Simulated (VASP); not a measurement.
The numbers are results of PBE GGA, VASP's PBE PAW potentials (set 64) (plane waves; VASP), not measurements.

VASP input:

KPOINTS:
```
Automatic mesh
0
Monkhorst
 2 2 2
```

**POSCAR**
```
AlCu30
1.0
  7.2630069020   0.0000000000   0.0000000000
  0.0000000000   7.2630069020   0.0000000000
  0.0000000000   0.0000000000   7.2630069020
Cu Al
30 1
Cart
  3.6019502759   0.0001162081  -0.0002542052
  5.4251538465   1.7941515430  -0.0169881731
  5.4423381208  -0.0152014734   1.7906435106
 -0.0093257009  -0.0201112661   0.0228494197
  1.8429734754   1.7879126200   0.0120202764
  3.6358975702   3.6555294778   0.0100737906
  5.4501458532   5.4594715541  -0.0068490155
  1.8274887447   0.0196101186   1.8136817685
  5.4273182226   3.6327744772   1.8426393771
  3.6405313686   0.0217817577   3.6599235970
  5.4282769395   1.8002452058   3.6540405614
  5.4717750878   0.0155864128   5.4380166317
 -0.0022006911   3.6381781543  -0.0002251532
  1.8144225952   5.4433622048   0.0223555352
 -0.0188692919   1.8270820163   1.8280334702
  1.8414191919   3.6037079236   1.8246343829
  3.6398341199   5.4449455403   1.7887769179
 -0.0278536315  -0.0199442170   3.6492832919
  1.7953862541   1.7939481788   3.6226280566
  5.4463182486   5.4591882968   3.6496827573
  1.8016760181   0.0247160125   5.4184573541
  3.6239644498   1.7976232603   5.4377696895
  5.4438851413   3.6313945059   5.4420839156
 -0.0172496414   5.4301507952   1.7995915351
  0.0138287651   3.6264266092   3.6365657668
  1.8154103642   5.4430353695   3.6456735775
  0.0033918242   1.8038403942   5.4756680595
  1.7991412287   3.6096999043   5.4541913481
  3.6310168295   5.4281316793   5.4236721931
  0.0023895293   5.4345376514   5.4232945167
  3.6580933193   1.8340835549   1.8449272242
```

### INCAR
```
SYSTEM = AlCu30
PREC = Normal; ENCUT = 400; LREAL = Auto
LASPH = .TRUE.; ISYM = 0
EDIFF = 1E-5; NELM = 100; NELMIN = 4
ALGO = Fast; LMAXMIX = 4
ISMEAR = 1; SIGMA = 0.1
GGA = PE
IBRION = 2; NSW = 60; ISIF = 2
EDIFFG = -0.03
LWAVE = .FALSE.; LCHARG = .FALSE.
```

POTCAR, in this order: Cu Al (PBE.64 set). Program: vasp_std.

The resulting files:

### OSZICAR
```
...
RMM:  10    -0.114074238536E+03   -0.11652E-01   -0.30971E-01  1885   0.185E+00    0.406E-01
RMM:  11    -0.114074503482E+03   -0.26495E-03   -0.47407E-02  1726   0.795E-01    0.321E-01
RMM:  12    -0.114073709311E+03    0.79417E-03   -0.14560E-02  1786   0.450E-01    0.164E-01
RMM:  13    -0.114073866306E+03   -0.15700E-03   -0.50984E-03  1894   0.224E-01    0.917E-02
RMM:  14    -0.114073857532E+03    0.87740E-05   -0.87920E-04  1779   0.121E-01    0.419E-02
RMM:  15    -0.114073887499E+03   -0.29968E-04   -0.35198E-04  1867   0.665E-02    0.188E-02
RMM:  16    -0.114073891460E+03   -0.39609E-05   -0.69812E-05  1349   0.318E-02
   1 F= -.11407389E+03 E0= -.11408112E+03  d E =-.114074E+03
       N       E                     dE             d eps       ncg     rms          rms(c)
DAV:   1    -0.114093334084E+03   -0.19447E-01   -0.18651E+01  1736   0.105E+01    0.309E-01
RMM:   2    -0.114116308121E+03   -0.22974E-01   -0.24757E-01  1596   0.279E+00    0.352E-01
RMM:   3    -0.114128877885E+03   -0.12570E-01   -0.14540E-01  2252   0.131E+00    0.239E-01
RMM:   4    -0.114128711766E+03    0.16612E-03   -0.58864E-03  2234   0.223E-01    0.221E-01
RMM:   5    -0.114128474877E+03    0.23689E-03   -0.25691E-04  1834   0.638E-02    0.198E-01
RMM:   6    -0.114127680916E+03    0.79396E-03   -0.20185E-03  2270   0.148E-01    0.726E-02
RMM:   7    -0.114127685872E+03   -0.49567E-05   -0.44504E-04  1614   0.111E-01    0.688E-02
RMM:   8    -0.114127612244E+03    0.73629E-04   -0.10272E-04  1586   0.613E-02    0.298E-02
RMM:   9    -0.114127602634E+03    0.96096E-05   -0.33460E-05  1036   0.188E-02
   2 F= -.11412760E+03 E0= -.11413519E+03  d E =-.537112E-01
       N       E                     dE             d eps       ncg     rms          rms(c)
DAV:   1    -0.114050244594E+03    0.77368E-01   -0.52537E+01  1712   0.178E+01    0.544E-01
RMM:   2    -0.114117494497E+03   -0.67250E-01   -0.72606E-01  1597   0.464E+00    0.674E-01
RMM:   3    -0.114154525747E+03   -0.37031E-01   -0.44263E-01  2244   0.233E+00    0.414E-01
RMM:   4    -0.114154059799E+03    0.46595E-03   -0.19110E-02  2231   0.410E-01    0.380E-01
RMM:   5    -0.114153391070E+03    0.66873E-03   -0.84672E-04  1905   0.109E-01    0.345E-01
RMM:   6    -0.114151015417E+03    0.23757E-02   -0.54568E-03  2270   0.250E-01    0.135E-01
RMM:   7    -0.114151043363E+03   -0.27946E-04   -0.17416E-03  1620   0.217E-01    0.127E-01
RMM:   8    -0.114150786424E+03    0.25694E-03   -0.33637E-04  1605   0.110E-01    0.558E-02
RMM:   9    -0.114150751002E+03    0.35421E-04   -0.10307E-04  1579   0.349E-02    0.370E-02
RMM:  10    -0.114150730838E+03    0.20164E-04   -0.91145E-05  1592   0.326E-02    0.756E-03
RMM:  11    -0.114150733796E+03   -0.29578E-05   -0.34051E-05  1011   0.206E-02
   3 F= -.11415073E+03 E0= -.11415864E+03  d E =-.768423E-01
       N       E                     dE             d eps       ncg     rms          rms(c)
DAV:   1    -0.114149057091E+03    0.16737E-02   -0.21929E+00  1712   0.358E+00    0.969E-02
RMM:   2    -0.114151556755E+03   -0.24997E-02   -0.26666E-02  1600   0.936E-01    0.819E-02
RMM:   3    -0.114152953800E+03   -0.13970E-02   -0.14976E-02  2228   0.413E-01    0.834E-02
RMM:   4    -0.114152931060E+03    0.22740E-04   -0.69031E-04  2135   0.791E-02    0.711E-02
RMM:   5    -0.114152909444E+03    0.21616E-04   -0.42737E-05  1083   0.244E-02    0.655E-02
RMM:   6    -0.114152825750E+03    0.83694E-04   -0.14519E-04  1636   0.463E-02    0.258E-02
RMM:   7    -0.114152831565E+03   -0.58153E-05   -0.12209E-04  1586   0.430E-02    0.249E-02
RMM:   8    -0.114152821198E+03    0.10367E-04   -0.10252E-05   914   0.171E-02    0.126E-02
RMM:   9    -0.114152817987E+03    0.32117E-05   -0.31373E-06   852   0.824E-03
   4 F= -.11415282E+03 E0= -.11416069E+03  d E =-.789265E-01
       N       E                     dE             d eps       ncg     rms          rms(c)
DAV:   1    -0.114154113952E+03   -0.12928E-02   -0.38266E+00  1712   0.473E+00    0.128E-01
RMM:   2    -0.114158453638E+03   -0.43397E-02   -0.46226E-02  1601   0.122E+00    0.120E-01
RMM:   3    -0.114160874662E+03   -0.24210E-02   -0.26593E-02  2256   0.558E-01    0.106E-01
RMM:   4    -0.114160829281E+03    0.45381E-04   -0.10665E-03  2218   0.939E-02    0.958E-02
RMM:   5    -0.114160777868E+03    0.51414E-04   -0.42891E-05  1064   0.278E-02    0.865E-02
RMM:   6    -0.114160617262E+03    0.16061E-03   -0.37103E-04  2270   0.699E-02    0.386E-02
RMM:   7    -0.114160609342E+03    0.79205E-05   -0.10292E-04  1592   0.525E-02    0.278E-02
RMM:   8    -0.114160599192E+03    0.10150E-04   -0.24094E-05   914   0.289E-02    0.129E-02
RMM:   9    -0.114160597591E+03    0.16012E-05   -0.61932E-06   896   0.110E-02
   5 F= -.11416060E+03 E0= -.11416854E+03  d E =-.777960E-02
       N       E                     dE             d eps       ncg     rms          rms(c)
DAV:   1    -0.114145695634E+03    0.14904E-01   -0.99034E+00  1705   0.763E+00    0.219E-01
RMM:   2    -0.114157261038E+03   -0.11565E-01   -0.12415E-01  1601   0.197E+00    0.233E-01
RMM:   3    -0.114163631015E+03   -0.63700E-02   -0.72841E-02  2257   0.938E-01    0.173E-01
RMM:   4    -0.114163511608E+03    0.11941E-03   -0.28482E-03  2235   0.153E-01    0.158E-01
RMM:   5    -0.114163365032E+03    0.14658E-03   -0.11845E-04  1632   0.458E-02    0.141E-01
RMM:   6    -0.114162931785E+03    0.43325E-03   -0.10426E-03  2270   0.111E-01    0.630E-02
RMM:   7    -0.114162907712E+03    0.24073E-04   -0.27516E-04  1597   0.864E-02    0.435E-02
RMM:   8    -0.114162881911E+03    0.25801E-04   -0.52255E-05  1479   0.430E-02    0.196E-02
RMM:   9    -0.114162878831E+03    0.30803E-05   -0.14887E-05   914   0.146E-02
   6 F= -.11416288E+03 E0= -.11417088E+03  d E =-.100608E-01
       N       E                     dE             d eps       ncg     rms          rms(c)
DAV:   1    -0.114162105056E+03    0.77685E-03   -0.84031E-01  1712   0.222E+00    0.562E-02
RMM:   2    -0.114163035211E+03   -0.93015E-03   -0.98344E-03  1604   0.566E-01    0.416E-02
RMM:   3    -0.114163555247E+03   -0.52004E-03   -0.54462E-03  2178   0.250E-01    0.505E-02
RMM:   4    -0.114163553219E+03    0.20283E-05   -0.33190E-04  1813   0.563E-02    0.426E-02
RMM:   5    -0.114163549433E+03    0.37856E-05   -0.24173E-05  1001   0.213E-02
   7 F= -.11416355E+03 E0= -.11417154E+03  d E =-.107314E-01
       N       E                     dE             d eps       ncg     rms          rms(c)
DAV:   1    -0.114163477882E+03    0.75337E-04   -0.12210E+00  1712   0.267E+00    0.737E-02
RMM:   2    -0.114164778985E+03   -0.13011E-02   -0.13521E-02  1593   0.663E-01    0.534E-02
RMM:   3    -0.114165527599E+03   -0.74861E-03   -0.78711E-03  2228   0.303E-01    0.567E-02
RMM:   4    -0.114165515344E+03    0.12255E-04   -0.30426E-04  1843   0.531E-02    0.497E-02
RMM:   5    -0.114165498751E+03    0.16593E-04   -0.25285E-05  1021   0.274E-02    0.426E-02
RMM:   6    -0.114165457438E+03    0.41313E-04   -0.75648E-05  1590   0.321E-02    0.199E-02
RMM:   7    -0.114165460077E+03   -0.26397E-05   -0.79585E-05  1585   0.345E-02
   8 F= -.11416546E+03 E0= -.11417344E+03  d E =-.191064E-02
       N       E                     dE             d eps       ncg     rms          rms(c)
DAV:   1    -0.114163843975E+03    0.16135E-02   -0.15390E+00  1712   0.300E+00    0.775E-02
RMM:   2    -0.114165484975E+03   -0.16410E-02   -0.17028E-02  1600   0.742E-01    0.607E-02
RMM:   3    -0.114166416386E+03   -0.93141E-03   -0.98391E-03  2231   0.338E-01    0.625E-02
RMM:   4    -0.114166400511E+03    0.15875E-04   -0.37068E-04  1869   0.578E-02    0.559E-02
RMM:   5    -0.114166380552E+03    0.19959E-04   -0.30189E-05  1123   0.292E-02    0.490E-02
RMM:   6    -0.114166321911E+03    0.58641E-04   -0.11629E-04  1597   0.387E-02    0.232E-02
RMM:   7    -0.114166325842E+03   -0.39309E-05   -0.99733E-05  1591   0.374E-02
   9 F= -.11416633E+03 E0= -.11417429E+03  d E =-.277641E-02
```

**OUTCAR**
```
------------------------ aborting loop because EDIFF is reached ----------------------------------------
  FORCE on cell =-STRESS in cart. coord.  units (eV):
  Direction    XX          YY          ZZ          XY          YZ          ZX
  --------------------------------------------------------------------------------------
  Total        1.4424652      1.2735634      1.2147132     -0.0002737     -0.7636205      0.0006448
  in kB        6.0320726      5.3257622      5.0796637     -0.0011444     -3.1932934      0.0026965
  external PRESSURE =       5.4791662 kB  Pullay stress =       0.0000000 kB
  volume of cell :      383.13
      direct lattice vectors                 reciprocal lattice vectors
     7.263006902  0.000000000  0.000000000     0.137684022  0.000000000  0.000000000
     0.000000000  7.263006902  0.000000000     0.000000000  0.137684022  0.000000000
     0.000000000  0.000000000  7.263006902     0.000000000  0.000000000  0.137684022
 POSITION                                       TOTAL-FORCE (eV/Angst)
 -----------------------------------------------------------------------------------
      3.62837      7.26240      0.00176        -0.002549     -0.008509     -0.004071
      5.43667      1.81674      7.25926         0.015301      0.000921     -0.005600
      5.43921      7.25215      1.81880         0.010873      0.001366      0.012457
      7.26100      7.25820      0.00288         0.003955      0.011600      0.003913
      1.82030      1.81719      0.00091        -0.011647     -0.008614     -0.012958
      3.62946      3.63480      0.00323         0.003381      0.000059     -0.000187
      5.44519      5.43495      0.00278        -0.012499     -0.001298      0.001594
      1.81875      7.25373      1.82173        -0.010315      0.000510      0.003132
      5.42926      3.62703      1.83402         0.013448     -0.010564     -0.006815
      3.63032      7.26151      3.64339        -0.006219     -0.015844     -0.005042
      5.43724      1.82342      3.63148        -0.001753     -0.000832     -0.000215
      5.44351      7.25895      5.44232        -0.004038      0.012385      0.001862
      7.26034      3.63800      0.00558        -0.002409     -0.004575     -0.013862
      1.81508      5.43243      0.00480        -0.000852      0.015370     -0.003964
      7.25681      1.82006      1.82267         0.011656     -0.021103     -0.009496
      1.82869      3.62354      1.83400        -0.010227     -0.005276     -0.009951
      3.62861      5.42498      1.83895         0.004823     -0.010488      0.005169
      7.25916      7.25913      3.64422         0.007551     -0.003953     -0.007759
      1.82145      1.82383      3.62975        -0.001876     -0.007713     -0.006011
      5.43116      5.42350      3.63087        -0.000233      0.006104     -0.008762
      1.81338      7.26033      5.44026         0.008643      0.000298      0.009418
      3.62627      1.83707      5.42375         0.014485     -0.007652      0.005267
      5.42965      3.62524      5.42711         0.008431     -0.011249      0.011154
      7.26174      5.43677      1.82602        -0.004723      0.007315      0.003551
      7.26180      3.63460      3.64188        -0.009422      0.006361      0.003791
      1.82807      5.42006      3.62815        -0.000661      0.020065      0.006991
      7.26243      1.81884      5.44659        -0.011510      0.008733      0.006035
      1.82791      3.62292      5.42893        -0.009050      0.001847      0.007759
      3.62677      5.43047      5.43688         0.007975      0.020017      0.020341
      7.26226      5.44048      5.44680        -0.001453     -0.002962      0.003810
      3.63174      1.83670      1.85010        -0.009087      0.007682     -0.011550
 -----------------------------------------------------------------------------------
    total drift:                                0.034171      0.061423     -0.021916
  FREE ENERGIE OF THE ION-ELECTRON SYSTEM (eV)
  ---------------------------------------------------
  free  energy   TOTEN  =      -114.1663258416 eV

  energy  without entropy=     -114.1902187642  energy(sigma->0) =     -114.17429015

 reached required accuracy - stopping structural energy minimisation
```
(Selected blocks of OUTCAR.)

### CONTCAR
```
AlCu30
   1.00000000000000
     7.2630069019999999    0.0000000000000000    0.0000000000000000
     0.0000000000000000    7.2630069019999999    0.0000000000000000
     0.0000000000000000    0.0000000000000000    7.2630069019999999
  Cu              Al
    30     1
Direct
     0.4995692608431564    0.9999169931393538    0.0002426371124811
     0.7485423763763772    0.2501362314916961    0.9994835638194909
     0.7488918316068021    0.9985052724400266    0.2504193336152311
     0.9997241949966343    0.9993376380794806    0.0003968439298573
     0.2506259427876750    0.2501981765247409    0.0001255623255175
     0.4997183268984552    0.5004544191403804    0.0004446463253526
     0.7497160696247966    0.7483059190987564    0.0003831972122743
     0.2504129026781319    0.9987227649848428    0.2508226714478810
     0.7475221278000080    0.4993846528037685    0.2525155617420872
     0.4998374625736222    0.9997944241046428    0.5016366948742190
     0.7486208115250026    0.2510553460358829    0.4999961722987150
     0.7494845976422708    0.9994419732773101    0.7493198873095694
     0.9996327022905789    0.5008949941243397    0.0007685045937891
     0.2499075919689476    0.7479582982839661    0.0006614599576739
     0.9991473885348110    0.2505925108438589    0.2509527260932773
     0.2517807872951793    0.4989037313848634    0.2525130296529023
     0.4996009313291379    0.7469332345898881    0.2531943111757523
     0.9994709701395246    0.9994658669981982    0.5017510677692694
     0.2507845907793714    0.2511117291673338    0.4997583516946699
     0.7477835095630414    0.7467293870192140    0.4999121465787705
     0.2496727738634735    0.9996319473075307    0.7490365716233310
     0.4992794637450161    0.2529348755553762    0.7467632830820456
     0.7475766264512643    0.4991373424897430    0.7472269254687876
     0.9998258817102756    0.7485569601860776    0.2514144280167702
     0.9998334006783003    0.5004264889813568    0.5014284899677196
     0.2516955769776175    0.7462554199237071    0.4995382414824572
     0.9999199370888395    0.2504251590396165    0.7499078206861030
     0.2516745893014720    0.4988176909842849    0.7474763590588391
     0.4993476650905706    0.7476893644458704    0.7485712727985747
     0.9998967650090173    0.7490672508922736    0.7499374459963328
     0.5000319428306336    0.2528839366616166    0.2547297922902624
```

**OUTCAR**
```
 val. band max:        7.0648476528   @ k =  -0.2500   0.2500   0.2500

 cond. band min:       7.1644372954   @ k =  -0.2500  -0.2500   0.2500


 Fermi energy:         7.1184539708

 k-point     1 :       0.2500    0.2500    0.2500
  band No.  band energies     occupation
      1      -1.5502      2.00000
      2      -0.3472      2.00000
      3      -0.0891      2.00000
      4       0.0485      2.00000
      5       0.9418      2.00000
      6       1.1267      2.00000
      7       1.2507      2.00000
      8       1.7895      2.00000
      9       1.9205      2.00000
     10       2.0351      2.00000
     11       2.1448      2.00000
     12       2.4365      2.00000
     13       2.5075      2.00000
     14       2.5360      2.00000
     15       2.5705      2.00000
     16       2.6104      2.00000
     17       2.6127      2.00000
     18       2.6720      2.00000
     19       2.7060      2.00000
     20       2.7130      2.00000
     21       2.7274      2.00000
     22       2.7762      2.00000
     23       2.9223      2.00000
     24       3.0627      2.00000
     25       3.0664      2.00000
     26       3.0756      2.00000
     27       3.0915      2.00000
     28       3.1050      2.00000
     29       3.1092      2.00000
     30       3.1275      2.00000
     31       3.1488      2.00000
     32       3.2058      2.00000
     33       3.2386      2.00000
     34       3.2915      2.00000
     35       3.3343      2.00000
     36       3.3458      2.00000
     37       3.3740      2.00000
     38       3.3886      2.00000
     39       3.3921      2.00000
     40       3.4174      2.00000
     41       3.4607      2.00000
     42       3.5125      2.00000
     43       3.5189      2.00000
     44       3.5615      2.00000
     45       3.5886      2.00000
     46       3.6140      2.00000
     47       3.6633      2.00000
     48       3.6800      2.00000
     49       3.7096      2.00000
     50       3.7220      2.00000
     51       3.7657      2.00000
...
```

The cell is a supercell with a defect, built from Cu (fcc): Al on a Cu site next to an empty Cu site. It is one end of the path on which the Al hops into that vacancy. The run is not spin-polarised, so no state with unpaired spins was tried. The cell is a metal: the space between the printed valence and conduction band edges comes from the coarse 2×2×2 k-mesh and is not a band gap.
